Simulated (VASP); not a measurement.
VASP runs on Tc (hcp) share one base input (PBE GGA, plane waves, VASP's PBE PAW potentials (set 64)) and change the settings named in each case.

### INCAR
```
! general
SYSTEM  = Tc
PREC    = Accurate
ENCUT   = 400
LREAL   = .False.
LASPH   = .True.

! electronic loop
EDIFF   = 1E-6
NELM    = 100
ALGO    = Normal
LMAXMIX = 4

! smearing
ISMEAR  = 1
SIGMA   = 0.1

! functional
GGA     = PE

! ions
ISIF    = 2

! output
LWAVE   = .False.
LCHARG  = .False.
```

**POSCAR**
```
Tc
8.6941860
  0.1586161143  -0.2687670818   0.0000000000
  0.1586161143   0.2687670818   0.0000000000
  0.0000000000   0.0000000000   0.5000000000
Tc
2
Direct
  0.3333330000   0.6666670000   0.2500000000
  0.6767050000   0.3433710000   0.7500000000
```

**KPOINTS**
```
Automatic mesh
0
Gamma
14 14 8
0 0 0
```

POTCAR, in this order: Tc_pv (PBE.64 set). Program: vasp_std.

```json
[
 {"change": "base run", "E(σ→0) (eV/atom)": "-10.3356", "largest force (eV/Å)": "0.128", "−TS (eV)": "-0.0001"},
 {"change": "ISMEAR = 0, NELECT = 25.5, SIGMA = 0.05", "E(σ→0) (eV/atom)": "-13.5527", "largest force (eV/Å)": "0.117", "−TS (eV)": "-0.0039"},
 {"change": "ISMEAR = 0, NELECT = 25.9, SIGMA = 0.05", "E(σ→0) (eV/atom)": "-10.9833", "largest force (eV/Å)": "0.129", "−TS (eV)": "-0.0027"},
 {"change": "ISMEAR = 0, NELECT = 25.98, SIGMA = 0.05", "E(σ→0) (eV/atom)": "-10.4653", "largest force (eV/Å)": "0.126", "−TS (eV)": "-0.0025"},
 {"change": "ISMEAR = 0, NELECT = 26.02, SIGMA = 0.05", "E(σ→0) (eV/atom)": "-10.2058", "largest force (eV/Å)": "0.126", "−TS (eV)": "-0.0024"},
 {"change": "ISMEAR = 0, NELECT = 26.1, SIGMA = 0.05", "E(σ→0) (eV/atom)": "-9.6854", "largest force (eV/Å)": "0.133", "−TS (eV)": "-0.0022"},
 {"change": "ISMEAR = 0, NELECT = 26.5, SIGMA = 0.05", "E(σ→0) (eV/atom)": "-7.0499", "largest force (eV/Å)": "0.155", "−TS (eV)": "-0.0019"}
]
```
 Charged cells carry a uniform compensating background. Their total energies depend on the arbitrary zero of the average potential, so the fall in energy as electrons are removed doesn't mean that the charged metal is more stable.

Left out are runs that ran out of time, are held back, or changed the cell or the kind of run, fixed moments of cells without a moment, rows past the twelfth, gaps on odd meshes, pressures of charged cells and columns that move by less than the noise.

The compound is Tc in the hcp structure. The cell was not relaxed at this level, it is distorted from the ideal structure.
